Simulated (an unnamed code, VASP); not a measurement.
**W2SNO (W2NOS MXene monolayer) in two plane-wave programs**

Aim: how closely do two programs agree when they are given the same cell, functional and k mesh? The cell is taken from a series of runs on this material, whose earlier steps may have relaxed, scaled, displaced or heated it; both programs get it as it stands.

Method: plane waves, with VASP 6.6.1 beside it; PBE with D3(BJ), in the unnamed code.

## (1) Set-up

The cell holds 5 atoms: 1 S, 2 W, 1 N and 1 O. Cell: a = 2.924 Å, b = 2.924 Å, c = 23.751 Å, α = 90.0°, β = 90.0°, γ = 120.0°. Vacuum lies along c.

As a file:

```xyz
5
Lattice="2.9242 0.0000 0.0000 -1.4621 2.5324 0.0000 0.0000 0.0000 23.7508" Properties=species:S:1:pos:R:3
S     0.0000    1.6883    9.0000
W     1.4621    0.8441   10.6732
W     0.0000    1.6883   13.5553
N     2.9242    0.0000   12.2174
O     1.4621    0.8441   14.7508
```

## (2) VASP: single point, PBE with D3(BJ)

With cell and atoms fixed, the geometry can't cause a difference; cores, projectors, grids and the points listed under the comparison can.

Lines of VASP's logs that name or quote its potential files are left out.

INCAR reads:

```
SYSTEM = W2SNO
PREC = Accurate
ENCUT = 520
EDIFF = 1E-06
NELM = 120
ISMEAR = -1
SIGMA = 0.02585
LREAL = .FALSE.
ALGO = Normal
GGA = PE
IVDW = 12
NBANDS = 20
LASPH = .TRUE.
LORBIT = 11
LWAVE = .FALSE.
LCHARG = .FALSE.
ISIF = 2
LDIPOL = .TRUE.
IDIPOL = 3
DIPOL = 0.5 0.5 0.508
LVHAR = .TRUE.
GGA_COMPAT = .FALSE.
NELMDL = -8
KPAR = 2
```

POSCAR reads:

```
W2SNO
1.0
    2.9241799846      0.0000000000      0.0000000000
   -1.4620899923      2.5324141519      0.0000000000
    0.0000000000      0.0000000000     23.7508299616
S W N O
1 2 1 1
Direct
    0.3333333333      0.6666666667      0.3789341263
    0.6666666666      0.3333333334      0.4493814292
    0.3333333333      0.6666666667      0.5707282381
    1.0000000000      0.0000000000      0.5143980368
    0.6666666666      0.3333333334      0.6210658737
```

KPOINTS reads:

```
Automatic mesh
0
Gamma
18 18 1
0 0 0
```

Potentials, in the order of the species: S, W, N and O (PBE family, release 64).

The run is started by

```bash
mpirun -np 2 vasp_std
```

Numbers of over 12 decimals in the logs are rounded to 6 here.

What it wrote:

```text
[banner, memory and clock lines left out]
running    2 mpi-ranks, on    1 nodes
 distrk:  each k-point on    1 cores,    2 groups
 distr:  one band on    1 cores,    1 groups

 POSCAR found type information on POSCAR S W N O
 POSCAR found :  4 types and       5 ions
 LDA part: xc-table for (Slater+PW92), standard interpolation
 POSCAR, INCAR and KPOINTS ok, starting setup
 FFT: planning ... GRIDC
 FFT: planning ... GRID_SOFT
 FFT: planning ... GRID
 WAVECAR not read
 entering main loop
       N       E                     dE             d eps       ncg     rms          rms(c)
DAV:   1     0.232243611989E+03    0.23224E+03   -0.11625E+04  1480   0.114E+03
DAV:   2    -0.228917599139E+02   -0.25514E+03   -0.24516E+03  2204   0.280E+02
DAV:   3    -0.511381398447E+02   -0.28246E+02   -0.27619E+02  1808   0.103E+02
DAV:   4    -0.521989129915E+02   -0.10608E+01   -0.10457E+01  2288   0.206E+01
DAV:   5    -0.522207937755E+02   -0.21881E-01   -0.21714E-01  2032   0.258E+00
DAV:   6    -0.522216263100E+02   -0.83253E-03   -0.83139E-03  2264   0.470E-01
DAV:   7    -0.522216617621E+02   -0.35452E-04   -0.35444E-04  2036   0.828E-02
DAV:   8    -0.522216636794E+02   -0.19174E-05   -0.19170E-05  2144   0.179E-02    0.440E+01
DAV:   9    -0.468605850850E+02    0.53611E+01   -0.41313E+01  2096   0.380E+01    0.180E+01
DAV:  10    -0.503365234108E+02   -0.34759E+01   -0.30722E+01  2460   0.343E+01    0.135E+01
DAV:  11    -0.493384765518E+02    0.99805E+00   -0.59198E+01  2608   0.460E+01    0.104E+01
DAV:  12    -0.460626680658E+02    0.32758E+01   -0.30898E+01  2428   0.256E+01    0.259E+00
DAV:  13    -0.460559319556E+02    0.67361E-02   -0.18143E+00  2040   0.785E+00    0.152E+00
DAV:  14    -0.460323481273E+02    0.23584E-01   -0.16195E-01  2020   0.294E+00    0.102E+00
[...]
DAV:  24    -0.460218182064E+02   -0.10574E-04   -0.51820E-06  1928   0.160E-02    0.957E-03
DAV:  25    -0.460218293096E+02   -0.11103E-04   -0.22884E-06  1332   0.935E-03    0.522E-03
DAV:  26    -0.460218404510E+02   -0.11141E-04   -0.20101E-06  1228   0.833E-03    0.300E-03
DAV:  27    -0.460218469767E+02   -0.65257E-05   -0.52239E-07   984   0.486E-03    0.158E-03
DAV:  28    -0.460218520957E+02   -0.51189E-05   -0.30300E-07  1040   0.298E-03    0.113E-03
DAV:  29    -0.460218536911E+02   -0.15954E-05   -0.18780E-07  1004   0.225E-03    0.119E-03
DAV:  30    -0.460218553800E+02   -0.16889E-05   -0.95385E-08   884   0.235E-03    0.650E-04
DAV:  31    -0.460218561782E+02   -0.79823E-06   -0.10404E-07   864   0.204E-03
   1 F= -.47589464E+02 E0= -.47585357E+02  d E =-.821391E-02
```

OUTCAR, selected parts (step 2):

```text
ion  position               nearest neighbor table
   1  0.333  0.667  0.379-   2 2.38   2 2.38   2 2.38
   2  0.667  0.333  0.449-   4 2.29   4 2.29   4 2.29   1 2.38   1 2.38   1 2.38   3 3.34   3 3.34
                             3 3.34
   3  0.333  0.667  0.571-   5 2.07   5 2.07   5 2.07   4 2.15   4 2.15   4 2.15   2 3.34   2 3.34
                             2 3.34
   4  0.000  0.000  0.514-   3 2.15   3 2.15   3 2.15   2 2.29   2 2.29   2 2.29
   5  0.667  0.333  0.621-   3 2.07   3 2.07   3 2.07

  LATTYP: Found a hexagonal cell.
 ALAT       =     2.9241799846
 C/A-ratio  =     8.1222189081

 Subroutine GETGRP returns: Found  6 space group operations
 (whereof  6 operations were pure point group operations)

The static configuration has the point symmetry C_3v.

 Found     37 irreducible k-points:

   k-points           NKPTS =     37   k-points in BZ     NKDIM =     37   number of bands    NBANDS=     20

   dimension x,y,z NGX =    24 NGY =   24 NGZ =  180
   dimension x,y,z NGXF=    48 NGYF=   48 NGZF=  360

   ENCUT  =  520.0 eV  38.22 Ry    6.18 a.u.   5.44  5.44 44.16*2*pi/ulx,y,z

   NELECT =      29.0000    total number of electrons

 k-points in reciprocal lattice and weights: Automatic mesh
   0.00000000  0.00000000  0.00000000       0.003
   0.05555556  0.00000000  0.00000000       0.019
   0.11111111  0.00000000  0.00000000       0.019
   0.16666667 -0.00000000  0.00000000       0.019
   0.22222222 -0.00000000  0.00000000       0.019
   0.27777778  0.00000000  0.00000000       0.019
   0.33333333 -0.00000000  0.00000000       0.019
   0.38888889 -0.00000000  0.00000000       0.019
   0.44444444 -0.00000000  0.00000000       0.019
[...]
0.33333333  0.27777778  0.00000000       0.037
   0.33333333  0.33333333  0.00000000       0.006

 dipolmoment           0.000000      0.000000      0.055029 electrons x Angstroem

 average (electrostatic) potential at core
       1 -93.2284       2 -47.3636       3 -48.1149       4 -71.1106       5 -77.5104

 E-fermi :  -0.8823

 k-point     1 :       0.0000    0.0000    0.0000
  band No.  band energies     occupation
    ...
     11      -3.1935      2.00000
     12      -2.6029      2.00000
     13      -2.6029      2.00000
     14      -1.5162      2.00000
     15      -1.5162      2.00000
     16      -0.7810      0.03897
     17      -0.7810      0.03897
     18      -0.6632      0.00042
     19       1.8359      0.00000
     20       1.8359      0.00000

 k-point     2 :       0.0556    0.0000    0.0000
  band No.  band energies     occupation
    ...
     12      -2.7911      2.00000
     13      -2.7252      2.00000
     14      -1.4747      2.00000
     15      -1.3499      2.00000
     16      -0.8631      0.64597
     17      -0.7687      0.02440
     18      -0.6100      0.00005
     19       1.7035      0.00000
     20       1.8692      0.00000

 k-point     3 :       0.1111    0.0000    0.0000
  band No.  band energies     occupation
    ...
     12      -2.8957      2.00000
     13      -2.8596      2.00000
     14      -1.5887      2.00000
     15      -1.1579      1.99995
     16      -1.0062      1.98356
     17      -0.5745      0.00001
     18      -0.4224      0.00000
     19       1.5028      0.00000
     20       1.9488      0.00000

 Edisp (eV)   -1.56761

  Total      -0.13428    -0.13428    -0.20676     0.00000    -0.00000     0.00000
  in kB      -1.22324    -1.22324    -1.88351     0.00000    -0.00000     0.00000
  external pressure =       -1.44 kB  Pullay stress =        0.00 kB

  energy-cutoff  :      520.00
  volume of cell :      175.88
      direct lattice vectors                 reciprocal lattice vectors
     2.924179985  0.000000000  0.000000000     0.341976214  0.197440059  0.000000000
    -1.462089992  2.532414152  0.000000000     0.000000000  0.394880118  0.000000000
     0.000000000  0.000000000 23.750829962     0.000000000  0.000000000  0.042103792

 POSITION                                       TOTAL-FORCE (eV/Angst)
 -----------------------------------------------------------------------------------
     -0.00000      1.68828      9.00000        -0.000000     -0.000000      0.088102
      1.46209      0.84414     10.67318         0.000000      0.000000     -0.039187
     -0.00000      1.68828     13.55527         0.000000      0.000000     -0.032572
      0.00000      0.00000     12.21738         0.000000      0.000000     -0.067104
      1.46209      0.84414     14.75083         0.000000      0.000000      0.050761
 -----------------------------------------------------------------------------------
    total drift:                                0.000000     -0.000000      0.000015

  FREE ENERGIE OF THE ION-ELECTRON SYSTEM (eV)
  ---------------------------------------------------
  free  energy   TOTEN  =       -47.5894638982 eV

  energy  without entropy=      -47.5812499902  energy(sigma->0) =      -47.58535694

 vacuum level on the upper side and lower side of the slab         5.281         3.936

 total charge
# of ion       s       p       d       tot
------------------------------------------
    1        1.370   2.358   0.000   3.728
    2        0.557   0.664   4.330   5.550
    3        0.566   0.756   4.213   5.535
    4        1.231   2.497   0.000   3.728
    5        1.580   3.404   0.000   4.984
--------------------------------------------------
tot          5.304   9.679   8.542  23.525

[... 3 further parts left out ...]
```

This run has no spin polarisation, so a moment on W, if there is one, isn't seen. Its electron count is odd, so without a moment it is a metal by construction. The data set W keeps the semicore shell frozen, which is cheaper and a little less accurate.

## (3) the unnamed code: single point, PBE with D3(BJ)

The unnamed code runs on its default PAW (the set named soft_2) files.

The same cell, functional, mesh and smearing now go to the unnamed code, which takes its cutoff from its data sets.

input.yaml reads:

```yaml
crystal:
  lattice:
    - [2.9241799846, 0.0, 0.0]
    - [-1.4620899923, 2.5324141519, 0.0]
    - [0.0, 0.0, 23.7508299616]
  atoms:
    - { symbol: S, position: [0.3333333333, 0.6666666667, 0.3789341263] }
    - { symbol: W, position: [0.6666666667, 0.3333333333, 0.4493814292] }
    - { symbol: "N", position: [0.0, 0.0, 0.5143980368] }
    - { symbol: W, position: [0.3333333333, 0.6666666667, 0.5707282381] }
    - { symbol: O, position: [0.6666666667, 0.3333333333, 0.6210658737] }
kpoints:
  mp_grid: { grid: [18, 18, 1] }
  band_path:
    path: [[0, 0, 0], [0.5, 0, 0], [0.33333333, 0.33333333, 0], [0, 0, 0]]
    npoints: 16
hamiltonian:
  xc: pbe
  dispersion: d3bj
scf:
  occupations: { method: fermi_dirac, width: 0.02585 }
  convergence: { dr2_threshold: 1.0e-10 }
efield:
  axis: 3
  dipole_correction: true
  ramp_position: 0.97
  ramp_width: 0.06
  amplitude: 0
output:
  dos: { projected: true, e_range: [-6, 5] }
  bader: true
  write_potential: true
  write_density: true
  volumetric_format: npy
  elf: true
```

The run is started by

```bash
dft run input.yaml --threads 4 --pin off --max-ram 6144MiB --backend cpu --events-out ev --progress --plain --runs-dir out
```

What it wrote:

```text
Engine: dft, x86_64-unknown-linux-gnu
Pseudopotentials: kind: paw
Pseudopotential: S, paw, valence charge 6, recommended cutoff 420 eV (normal), S.paw
Pseudopotential: W, paw, valence charge 14, recommended cutoff 420 eV (normal), W.paw
Pseudopotential: N, paw, valence charge 5, recommended cutoff 420 eV (normal), N.paw
Pseudopotential: O, paw, valence charge 6, recommended cutoff 420 eV (normal), O.paw
Functional definition: PBE
  parameter kappa = 0.804
  parameter beta = 0.066725
  exchange = pbe_x(kappa = kappa, mu = beta*pi^2/3)
  correlation = pbe_c(beta = beta)
Crystal: 5 atoms, lattice volume = 175.880 Å³
Basis set: ecut = 420 eV, 3367 PW (Γ)
Bands: 28, of which v1, the nominal top of the filled ones, is band 23 counted from 1 (22 counted from 0)
Symmetry: 6 space group operations
Space group: P3m1 (ITA 156), of the structure as read, at distance tolerance 5.6e-5 Å
k-points: 37 of 324 (time reversal used)
Non-local potential: S, projectors of the file, l = 0: 2, l = 1: 2, l = 2: 2
Non-local potential: W, projectors of the file, l = 0: 3, l = 1: 2, l = 2: 2, l = 3: 1
Non-local potential: N, projectors of the file, l = 0: 2, l = 1: 2, l = 2: 1
Non-local potential: O, projectors of the file, l = 0: 2, l = 1: 2, l = 2: 1
PAW form: soft (Blöchl's): semilocal exchange-correlation on the pseudo side does not see the compensation charge
PAW one-centre angular grid: S, 110 points (default); XC on 64 Gauss nodes
PAW one-centre angular grid: W, 590 points (default); XC on 64 Gauss nodes
PAW one-centre angular grid: N, 110 points (default); XC on 64 Gauss nodes
PAW one-centre angular grid: O, 110 points (default); XC on 64 Gauss nodes
Initial density: superposition of atomic densities (neutral atoms: chi_scale 0, normalization atom), corrected by the library's trained network
Initial wavefunctions: pseudopotential atomic-orbital guess
Functional: x = pbe(κ = 0.804, μ = 0.219515), c = pbe(β = 0.066725)
SCF iter   1: F=—  HF=-22624.799117 eV  |F-HF|=—  |Δ(HF+E_count)|=         —  Δρ=4.70e-3  dr2=1.08e-1  ethr=1.77e-3  p=-0.047 e·Å  D=-4.84e-2 V/Å  ΔV_dip=1.15 eV  dr2_dipole=1.92e-2  V_vac-E_F(+/−)=6.29/5.14 eV  ⟨swp⟩=10.9  Hψ=6557  notcnv=0
efield: sawtooth ramp at fractional position 0.9700 (set: `efield.ramp_position`, or a place that a band, a saddle search or an elastic batch's reference lends), width 0.0600; the density the first Hamiltonian is built on has a dipole p = -0.047 e·Å; the dipole correction subtracts the counter field D = -4.84e-2 V/Å, which shifts the + side's vacuum level by +1.15 eV against the − side's; the planar-averaged density in the ramp window peaks in size at 1.3e-5 e/Å³
preconditioner: auto → LDOS  [metal: Δε(μ)=0.046 eV  Ē_g=9.320 eV  σ=0.026 eV  W_gap=0.37  n_scr=16 (ndim 8)  ℏωp=15.1 eV  f_vac=0.631  D(μ)=3.36/eV (n_scr^D=14)  β→1.0]
SCF iter   2: F=—  HF=-22624.795737 eV  |F-HF|=—  |Δ(HF+E_count)|=   3.38e-3  Δρ=1.59e-3  dr2=8.60e-3  ethr=2.39e-4  p=-0.054 e·Å  D=-5.57e-2 V/Å  ΔV_dip=1.32 eV  dr2_dipole=1.38e-3  V_vac-E_F(+/−)=6.09/4.76 eV  ⟨swp⟩=3.2  Hψ=2034  notcnv=0  defer=23
SCF iter   3: F=—  HF=-22624.795159 eV  |F-HF|=—  |Δ(HF+E_count)|=   5.79e-4  Δρ=1.00e-3  dr2=4.03e-3  ethr=1.91e-5  p=-0.048 e·Å  D=-4.91e-2 V/Å  ΔV_dip=1.17 eV  dr2_dipole=2.46e-5  V_vac-E_F(+/−)=6.08/4.92 eV  ⟨swp⟩=3.3  Hψ=2339  notcnv=0  defer=23
SCF iter   4: F=—  HF=-22624.794120 eV  |F-HF|=—  |Δ(HF+E_count)|=   1.04e-3  Δρ=1.61e-4  dr2=1.82e-4  ethr=8.95e-6  p=-0.050 e·Å  D=-5.19e-2 V/Å  ΔV_dip=1.23 eV  dr2_dipole=5.38e-5  V_vac-E_F(+/−)=6.07/4.84 eV  ⟨swp⟩=2.2  Hψ=1870  notcnv=0  defer=23
SCF iter   5: F=—  HF=-22624.794118 eV  |F-HF|=—  |Δ(HF+E_count)|=   1.82e-6  Δρ=5.14e-5  dr2=8.29e-6  ethr=4.05e-7  p=-0.050 e·Å  D=-5.14e-2 V/Å  ΔV_dip=1.22 eV  dr2_dipole=2.29e-7  V_vac-E_F(+/−)=6.07/4.85 eV  ⟨swp⟩=3.0  Hψ=1735  notcnv=0  defer=23
SCF iter   6: F=—  HF=-22624.794127 eV  |F-HF|=—  |Δ(HF+E_count)|=   9.22e-6  Δρ=1.31e-5  dr2=5.82e-7  ethr=1.84e-8  p=-0.050 e·Å  D=-5.14e-2 V/Å  ΔV_dip=1.22 eV  dr2_dipole=3.81e-8  V_vac-E_F(+/−)=6.07/4.85 eV  ⟨swp⟩=2.3  Hψ=1638  notcnv=0  defer=23
SCF iter   7: F=—  HF=-22624.794126 eV  |F-HF|=—  |Δ(HF+E_count)|=   1.07e-6  Δρ=3.93e-6  dr2=4.05e-8  ethr=1.29e-9  p=-0.050 e·Å  D=-5.14e-2 V/Å  ΔV_dip=1.22 eV  dr2_dipole=1.19e-9  V_vac-E_F(+/−)=6.07/4.85 eV  ⟨swp⟩=2.4  Hψ=1951  notcnv=0  defer=23
SCF iter   8: F=—  HF=-22624.794126 eV  |F-HF|=—  |Δ(HF+E_count)|=   2.45e-8  Δρ=1.01e-6  dr2=3.53e-9  ethr=9.00e-11  p=-0.050 e·Å  D=-5.14e-2 V/Å  ΔV_dip=1.22 eV  dr2_dipole=3.29e-10  V_vac-E_F(+/−)=6.07/4.85 eV  ⟨swp⟩=2.6  Hψ=1838  notcnv=0  defer=23
SCF iter   9: F=-22624.794126 eV  HF=-22624.794126 eV  |F-HF|=1.75e-10  |Δ(HF+E_count)|=   2.71e-9  Δρ=2.28e-7  dr2=8.00e-11  ethr=1.00e-12  p=-0.050 e·Å  D=-5.14e-2 V/Å  ΔV_dip=1.22 eV  dr2_dipole=1.11e-12  V_vac-E_F(+/−)=6.07/4.85 eV  ⟨swp⟩=7.0  Hψ=4436  notcnv=0
SCF 1 converged in 9 iterations: F = -22624.794126 eV  dr2 = 8.00e-11
  greatest PAW one-centre occupation: 1.000 electrons in one spin orbital (limit 2), on the W atom at site 3 (counted from 0), in its partial waves of l = 0
NSCF: frozen V_eff on 49 k-points
efield: sawtooth ramp at fractional position 0.9700 (kept from the solve that this one continues, or follows in the run), width 0.0600; the density the first Hamiltonian is built on has a dipole p = -0.050 e·Å; the dipole correction subtracts the counter field D = -5.14e-2 V/Å, which shifts the + side's vacuum level by +1.22 eV against the − side's; the planar-averaged density in the ramp window peaks in size at 1.9e-6 e/Å³
WARN: The output density's exchange-correlation potential varies sharply where the density is thin. Do not read a vacuum level from v_tot or v_xc, or from such a field of the output density. On a cell that repeats whose density bears no net charge and no dipole along the vacuum's axis use v_es (v_loc + v_h of the components); under efield.dipole_correction with no amplitude use v_es + v_field, which holds any externa [...]
SCF converged after 9 iterations
Free energy (F): -22624.794126 eV
Harris-Foulkes:  -22624.794126 eV  (|F-HF|=1.75e-10)
Internal energy: -22624.786445 eV  (E = F + TS)
E sigma→0 (E₀):  -22624.790286 eV
Entropy (-TS):   -0.007681 eV (-1.536 meV/atom)
Fermi energy:    2.217491 eV
Dipole field:    D = -0.051418 V/Å  (p = -0.049977 e·Å, saw-weighted, corrected)
Work function:   Φ+ = 6.0737 eV   Φ− = 4.8525 eV
Levels:          The Fermi level and band energies are counted from a zero that moves with the ramp; work functions are not
--- Per-component energies (eV) ---
  E_band       = -881.717747
  E_kinetic    = 1318.518380
  E_local      = -52519.652468  (includes V_loc(G=0)·N_el)
  E_nonlocal   = 123.180793
  E_hartree    = 25621.177758
  E_xc         = -765.839795
  E_vxc        = -737.006996  (∫ρ·V_xc dr)
  E_paw        = -18010.335425  (= ΣΔE_a)
  E_vpaw       = -309.550150  (= ΣTr[D̂ρ^β])
  E_aug_tail   = 0.002436  (compensation charges beyond the density's cutoff)
  E_efield     = 0.001285  (sawtooth field / dipole correction)
  E_vefield    = 0.434302  (∫n·V_field dr)
  E_ewald      = 21609.728378
  E_disp       = -1.567786  (pairwise vdW)
  E_smearing   = -0.007681  (= −TS)
  E_closure    = 0.000000  (closes the sum)
  Σ components = -22624.794126   (vs F -22624.794126, Δ=0.00e0)
--- Band table (eV; the first three rows and the last of 37) ---
  k-point 0: bands = [... 19 lower, 0.4672, 0.4672, 1.5987, 1.5987, 2.3356, 2.3356, 2.4297, 4.9400, ... 1 higher]
  k-point 1: bands = [... 19 lower, 0.2863, 0.3541, 1.6303, 1.7566, 2.2498, 2.3493, 2.4852, 4.8070, ... 1 higher]
  k-point 2: bands = [... 19 lower, 0.1943, 0.2274, 1.5085, 1.9463, 2.0968, 2.5406, 2.6744, 4.6067, ... 1 higher]
  k-point 36: bands = [... 19 lower, -2.0681, 1.7677, 2.1863, 3.0363, 3.0439, 3.2014, 4.1638, 5.2477, ... 1 higher]
--- Bader charges: 5 sites ---
  site symbol  charge [e]  shift [e]
     0      S     -0.6252     0.0028
     1      W      1.3242     0.0042
     2      N     -1.6000     0.0027
     3      W      1.9763     0.0015
     4      O     -1.0753     0.0002
  estimated error of the sums over rays = 5.2e-4 e
```

The job ended after 24 s (4 threads of Intel Xeon Platinum 8259CL at 2.50GHz (Skylake/Cascade Lake), shared host; peak memory 0.7 GiB).

## (4) Side by side

Known differences besides the potentials themselves: the data sets hold 45 valence electrons in the unnamed code (on its default PAW (the set named soft_2) files) and 29 in VASP; the cutoff is 420 eV in the unnamed code and 520 eV in VASP. Total energies have different zeros and are not compared.

The two programs side by side:

```tsv
quantity	unnamed code	VASP	difference
work function, lower of the two faces (eV)	4.85	4.82	+0.03
work function, higher of the two faces (eV)	6.07	6.16	-0.09
```

Where the cell holds vacuum, a pressure given here is an average over it and none of the material.

## (5) Outcome

```yaml
difference_in_work_function_higher_of_the_two_faces_single_point_pbe_with_d3_bj: -0.090 eV
```

What this shows: The difference in work function, higher of the two faces is -0.090 eV (single point, PBE with D3(BJ)). The data sets hold unlike numbers of valence electrons (45 in the unnamed code and 29 in VASP), so part of the differences may come from the potentials. How closely two codes agree says nothing of how well the functional describes the real material.

[Lines on the potential files, build, host, timing and source positions are cut from VASP's logs without a mark.]

[Logs are printed without paths, hosts, clocks, repeated set-up lines and the standing remarks that a program may print on its own settings, such as how far it seeks lower states.]

[Hosts, paths, dates, database ids (printed as entryN), source tags and the programs' standing remarks are cut or masked in the printed files.]

[VASP runs that did not converge can be left out without a line of their own.]
